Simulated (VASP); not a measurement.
## C (space group C2/m): computed properties

Calculation: LDA (Ceperley-Alder, Perdew-Zunger), VASP's LDA PAW potentials (set 64) (plane waves; VASP).

For C, the space group is C2/m (12). The cell is a = 4.2382 Å, b = 2.4473 Å, c = 3.5815 Å, α = γ = 90.00°, β = 112.77° and the volume per atom comes out as 8.56 Å³/atom. This is graphite with ABC (rhombohedral) stacking, a semimetal. The k-mesh and band path miss the points where its bands touch, so the 0.20 eV they show between filled and empty bands is no real gap. The Hill bulk modulus is 163 GPa, the mean of very different Voigt and Reuss bounds (293 and 32 GPa), since the layers are stiff in plane and weakly bound to each other. The Hill shear modulus comes out as 121 GPa. The Poisson's ratio from these averages is 0.202 and the density is 2.33 g/cm³. The optical Γ-point spectrum is 883, 1605 (×2) cm⁻¹.

```cif
data_C4
_chemical_formula_sum 'C4'
_space_group_name_H-M_alt 'C2/m'
_space_group_IT_number 12
_space_group_name_Hall '-C 2y'
_cell_length_a 4.23824
_cell_length_b 2.44734
_cell_length_c 3.58151
_cell_angle_alpha 90.000
_cell_angle_beta 112.767
_cell_angle_gamma 90.000
loop_
_atom_site_label
_atom_site_type_symbol
_atom_site_symmetry_multiplicity
_atom_site_Wyckoff_symbol
_atom_site_fract_x
_atom_site_fract_y
_atom_site_fract_z
_atom_site_occupancy
C1 C 4 i 0.33340 0.50000 0.00017 1
```
(The calculation used a cell of 2 atoms; values per cell refer to that cell.)

The structure comes from a computed database's C entry (C2/m); how it stands against other phases isn't given here. It was relaxed first, which changed the volume by -6 %. Symmetry was kept, so distortions that lower it aren't found.
